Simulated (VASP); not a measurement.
# 1T-PbI2 monolayer and its bilayer, part 2 of 2

Aim: relax 1T-PbI2 monolayer, place its levels against the vacuum, then find how two sheets stack and bind.

VASP 6.6.1, plane waves and PAW; the level of theory is named at each step.

So far. Step 12 (A rigid stacking): Energy at zero smearing: -4.06843 eV.

### 13. Relaxing the bilayer

The lowest stacking relaxes at the monolayer's lattice.

File INCAR:

```
SYSTEM = PbI2
PREC = Normal
ENCUT = 350
EDIFF = 1E-07
NELM = 120
ISMEAR = 0
SIGMA = 0.03
LREAL = .FALSE.
ALGO = Fast
GGA = MK
AGGAC = 0
LUSE_VDW = .TRUE.
PARAM1 = 0.1234
PARAM2 = 1
LASPH = .TRUE.
NBANDS = 24
LORBIT = 11
LWAVE = .FALSE.
LCHARG = .FALSE.
KPAR = 4
IBRION = 2
NSW = 70
ISIF = 2
EDIFFG = -0.004
POTIM = 0.8
MAXMIX = 40
IDIPOL = 3
LDIPOL = .TRUE.
DIPOL = 0.5 0.5 0.5
```

File POSCAR:

```
PbI2
1.0
    4.5227807879      0.0000000000      0.0000000000
   -2.2613903940      3.9168430580      0.0000000000
    0.0000000000      0.0000000000     27.7553656520
Pb I
2 4
Direct
    0.0000000000      0.0000000000      0.3752010200
    0.0000000000      0.0000000000      0.6247989800
    0.3333333300      0.6666666700      0.3062470900
    0.6666666700      0.3333333300      0.4441549400
    0.3333333300      0.6666666700      0.5558450600
    0.6666666700      0.3333333300      0.6937529100
```

File KPOINTS:

```
Automatic mesh
0
Gamma
9 9 1
0 0 0
```

Potentials, in the order of the species: Pb and I (PBE family, release 64).

The run is started by

```
> mpirun -np 4 vasp_std
```

Wall time 14 min (4 MPI ranks of AMD EPYC 9R45, shared host); peak memory 2.7 GiB; 56 min of CPU time.

Relaxation path:

| step | energy less that of the first step (eV) | largest force (eV/Å) |
| --- | --- | --- |
| 1 | 0.0000 | 0.0541 |
| 2 | -0.0004 | 0.0382 |
| 3 | -0.0009 | 0.0431 |
| 4 | -0.0013 | 0.0237 |
| 5 | -0.0016 | 0.0484 |
| 6 | -0.0019 | 0.0462 |
| 7 | -0.0026 | 0.0401 |
| 8 | -0.0037 | 0.0283 |
| 9 | -0.0047 | 0.0163 |
| 10 | -0.0047 | 0.0169 |
| 11 | -0.0047 | 0.0209 |
| 12 | -0.0048 | 0.0055 |
| 13 | -0.0048 | 0.0016 |

The atoms that moved most (Å):

| atom | dx | dy | dz | length |
| --- | --- | --- | --- | --- |
| I3 | 0.000 | 0.000 | -0.082 | 0.082 |
| I6 | 0.000 | 0.000 | 0.082 | 0.082 |
| Pb2 | 0.000 | 0.000 | 0.081 | 0.081 |
| Pb1 | 0.000 | 0.000 | -0.081 | 0.081 |
| I4 | 0.000 | 0.000 | -0.079 | 0.079 |
| I5 | 0.000 | 0.000 | 0.079 | 0.079 |

The relaxed structure:

```cif
data_structure
_symmetry_space_group_name_H-M 'P 1'
_symmetry_Int_Tables_number 1
_cell_length_a 4.5228
_cell_length_b 4.5228
_cell_length_c 27.7554
_cell_angle_alpha 90.000
_cell_angle_beta 90.000
_cell_angle_gamma 120.000
_cell_volume 491.69
loop_
_atom_site_label
_atom_site_type_symbol
_atom_site_fract_x
_atom_site_fract_y
_atom_site_fract_z
_atom_site_occupancy
Pb1 Pb 0.00000 0.00000 0.37229 1
Pb2 Pb 0.00000 0.00000 0.62771 1
I3 I 0.33333 0.66667 0.30330 1
I4 I 0.66667 0.33333 0.44130 1
I5 I 0.33333 0.66667 0.55870 1
I6 I 0.66667 0.33333 0.69670 1
```

Numbers from this step:

| Property | Result |
| --- | --- |
| electronic cycles | 170 |
| free energy (TOTEN) | -4.076 eV |
| Fermi energy | -1.991 eV |
| dipole moment | 0, 0, 0 e·Å |
| gap on the k-mesh | 2.440 eV |
| least direct gap on the k-mesh | 2.473 eV |

The run ended after 13 ionic steps, 0.005 eV below its first step, once the forces on the free atoms met EDIFFG = -0.004.

### 14. Levels and bands of the bilayer

The same static run as for one sheet shows what the neighbour does to the levels.

INCAR: that of step 13 with these lines changed.

```diff
@@ -3,3 +3,3 @@
 ENCUT = 350
-EDIFF = 1E-07
+EDIFF = 1E-06
 NELM = 120
@@ -20,8 +20,2 @@
 KPAR = 4
-IBRION = 2
-NSW = 70
-ISIF = 2
-EDIFFG = -0.004
-POTIM = 0.8
-MAXMIX = 40
 IDIPOL = 3
@@ -29 +23,4 @@
 DIPOL = 0.5 0.5 0.5
+LVHAR = .TRUE.
+LVACPOTAV = .TRUE.
+NEDOS = 1500
```

File POSCAR:

```
PbI2
1.0
    4.5227807879      0.0000000000      0.0000000000
   -2.2613903940      3.9168430580      0.0000000000
    0.0000000000      0.0000000000     27.7553656520
Pb I
2 4
Direct
    0.0000000000      0.0000000000      0.3722910657
    0.0000000000      0.0000000000      0.6277089343
    0.3333333300      0.6666666700      0.3033037576
    0.6666666700      0.3333333300      0.4413013045
    0.3333333300      0.6666666700      0.5586986955
    0.6666666700      0.3333333300      0.6966962424
```

KPOINTS is that of step 13.

File KPOINTS_OPT:

```
Line mode
14
Line-mode
Reciprocal
  0.00000000   0.00000000   0.00000000 GAMMA
  0.50000000   0.00000000   0.00000000 M

  0.50000000   0.00000000   0.00000000 M
  0.33333333   0.33333333   0.00000000 K

  0.33333333   0.33333333   0.00000000 K
  0.00000000   0.00000000   0.00000000 GAMMA
```

The run is started by

```
> mpirun -np 4 vasp_std
```

It took 84 s on 4 MPI ranks; peak memory 2.6 GiB.

Numbers from this step:

```yaml
electronic_cycles: 18
fermi_energy: -2.014 eV
least_gap_on_mesh_and_path: 2.434 eV
least_direct_gap_on_mesh_and_path: 2.473 eV
vacuum_levels: 4.213, 4.213 eV
ionisation_potentials_of_the_upper_and_lower_face: 6.353, 6.353 eV
electron_affinities_of_the_upper_and_lower_face: 3.918, 3.918 eV
```

Electronic bands along the path, in eV, zero at the valence-band top; v1 is the highest filled band, c1 the lowest empty one:

| point | v4 | v3 | v2 | v1 | c1 | c2 | c3 | c4 |
| --- | --- | --- | --- | --- | --- | --- | --- | --- |
| Γ | -0.65 | -0.57 | -0.57 | -0.04 | 2.43 | 2.58 | 3.34 | 3.34 |
| 0.54 of the way | -0.75 | -0.59 | -0.43 | -0.15 | 2.91 | 3.22 | 3.72 | 3.82 |
| M | -0.87 | -0.82 | -0.69 | -0.46 | 3.03 | 3.21 | 3.80 | 3.81 |
| 0.54 of the way | -0.97 | -0.84 | -0.37 | -0.33 | 3.41 | 3.52 | 3.79 | 3.81 |
| K | -0.86 | -0.86 | -0.49 | -0.17 | 3.48 | 3.48 | 3.94 | 3.94 |
| 0.46 of the way | -0.89 | -0.66 | -0.19 | -0.13 | 3.34 | 3.47 | 3.50 | 3.72 |
| Γ | -0.65 | -0.57 | -0.57 | -0.04 | 2.43 | 2.58 | 3.34 | 3.34 |

Of the projections kept (Pb, I), the largest for each band there; the rest of the weight can lie on other orbitals:

| point | v4 | v3 | v2 | v1 | c1 | c2 | c3 | c4 |
| --- | --- | --- | --- | --- | --- | --- | --- | --- |
| Γ | I 0.95 | I 0.96 | I 0.96 | I 0.78 | Pb 0.80 | Pb 0.76 | Pb 0.86 | Pb 0.86 |
| M | I 0.96 | I 0.81 | I 0.96 | I 0.83 | Pb 0.68 | Pb 0.57 | Pb 0.74 | Pb 0.73 |
| K | I 0.95 | I 0.95 | I 0.80 | I 0.80 | Pb 0.65 | Pb 0.65 | Pb 0.60 | Pb 0.60 |
| Γ | I 0.95 | I 0.96 | I 0.96 | I 0.78 | Pb 0.80 | Pb 0.76 | Pb 0.86 | Pb 0.86 |

The planar average of the electrostatic potential oscillates, so the rows of the table below give means over windows of 1 Å about each position, cut where the curve ends. Its maxima inside the range that stand out by 2 % of the span (Å: eV): 9.4: -0.673, 11.3: -0.638, 13.9: 5.48, 16.5: -0.638, 18.3: -0.673. Its minima: 8.5: -8.58, 10.3: -4.01, 12.3: -8.57, 15.5: -8.57, 17.5: -4.01, 19.3: -8.58.

Zero at the Fermi level. Planar average of the electrostatic potential against height; means over each step:

height (Å), planar average of the electrostatic potential (eV) and a bar from the least value:
```
        0       6.23 ##############################
        1       6.23 ##############################
        2       6.23 ##############################
        3       6.23 ##############################
        4       6.23 ##############################
        5       6.22 ##############################
        6       6.17 ##############################
        7       5.23 ############################
        8      -4.11 ######
        9      -4.10 ######
       10      -2.99 ########
       11      -2.01 ###########
       12      -6.47 
       13      -0.02 ###############
       14       5.10 ###########################
       15      -3.07 ########
       16      -4.79 ####
       17      -2.72 #########
       18      -2.23 ##########
       19      -5.93 #
       20      -1.08 #############
       21       5.74 #############################
       22       6.20 ##############################
       23       6.23 ##############################
       24       6.23 ##############################
       25       6.23 ##############################
       26       6.23 ##############################
       27       6.23 ##############################
```

Density of states in the PAW spheres, an atom over height of the layer and energy from the Fermi level.

Ten even steps from '0' (0.00 states/eV) to '9' (2.71 states/eV), each cell a mean:
```
000000
000000
313313
505505
514415
312213
213312
212212
112211
000000
000000
000000
000000
000000
000000
000000
000000
000000
000000
030030
090090
000000
```
Columns: height of the layer (Å) from 8.4 to 19.3 (not evenly spaced); rows upwards: energy from the Fermi level (eV) from -7.9 to 0.5.

The map of layer states is cut here 0.5 eV above the Fermi level, so it leaves out the states above that.

The vacuum level lies 6.35 eV above the highest filled level at the upper face; both faces agree, as the slab has next to no dipole.

The program found no field-free point at its default tolerance, but its printed level agrees with the flat part of the planar average.

### 15. Derived quantities

This step: monolayer and bilayer, optB86b-vdW; plane waves and PAW (VASP 6.6.1).

No new run; the numbers come from the runs before.

Numbers from this step:

```
polarisability per area of the slab or monolayer : 0.4587 Å
gap with spin orbit                              : 1.922 eV
binding energy                                   : -14.42 meV/Å²
interlayer gap                                   : 3.258 Å
bilayer gap                                      : 2.434 eV
bilayer level below vacuum                       : 6.353 eV
lattice a                                        : 4.523 Å
lattice b                                        : 4.523 Å
thickness                                        : 3.828 Å
monolayer gap                                    : 2.575 eV
ionisation potential at the upper face           : 6.430 eV
```

VASP counts both for electrons: a positive EFIELD is a field along -c, and a positive dipole, in electrons times A, points along -c. Field, by row:

| EFIELD (eV/Å) | dipole along z of the monolayer (e Å) | energy change of the monolayer (eV) |
| --- | --- | --- |
| -0.1 | -0.05643 | -0.002832 |
| 0 | 0 | 0 |
| 0.1 | 0.05643 | -0.002832 |

Rigid sheets, 3.1 Å apart. Stackings, by row:

| stacking | energy above the lowest (meV/Å²) |
| --- | --- |
| same orientation, shift 0.00 0.00 | 0 |
| turned by 180 degrees, shift 0.33 0.67 | 0.132 |
| same orientation, shift 0.67 0.33 | 0.5259 |
| same orientation, shift 0.33 0.67 | 32.24 |
| turned by 180 degrees, shift 0.00 0.00 | 32.79 |

The polarisability is the slope of the dipole against the field, as a volume for each unit of area.

### 16. What came out

- lattice a: 4.52 Å
- monolayer gap: 2.58 eV
- gap with spin orbit: 1.92 eV
- binding energy: -14.4 meV/Å²
- interlayer gap: 3.26 Å
- bilayer gap: 2.43 eV
- polarisability per area of the slab or monolayer: 0.459 Å

In words: The monolayer relaxes to a = 4.523 Å and has a gap of 2.58 eV (1.92 eV with spin-orbit coupling). The ionisation potential is 6.43 eV at both faces. Of 5 rigid stackings the lowest has the upper sheet in the same orientation and shifted by (0.00, 0.00) in cell vectors, and the highest lies 32.8 meV/Å² above it. Relaxed, the sheets lie 3.26 Å apart and bind by 14.4 meV/Å². The next stacking lies close, and only the lowest was relaxed, so the order could change. The second sheet narrows the gap, to 2.43 eV. All runs are without spin polarisation. The bilayer keeps the monolayer's lattice, and only high-symmetry stackings were tried. Levels against the vacuum, binding and the bilayer's gap are without spin-orbit coupling. In so heavy a sheet spin-orbit coupling can invert the bands, so a like gap need not mean like states.

[Lines on the potential files, build, host, timing and source positions are cut from VASP's logs without a mark.]

[Logs are printed without paths, hosts, clocks, repeated set-up lines and the standing remarks that a program may print on its own settings, such as how far it seeks lower states.]

[Hosts, paths, dates, database ids (printed as entryN), source tags and the programs' standing remarks are cut or masked in the printed files.]

[Runs that stopped without an error message from VASP are left out.]

[In band tables of VASP the shares of atoms and orbitals are scaled to a sum of 1 inside the atoms' spheres.]
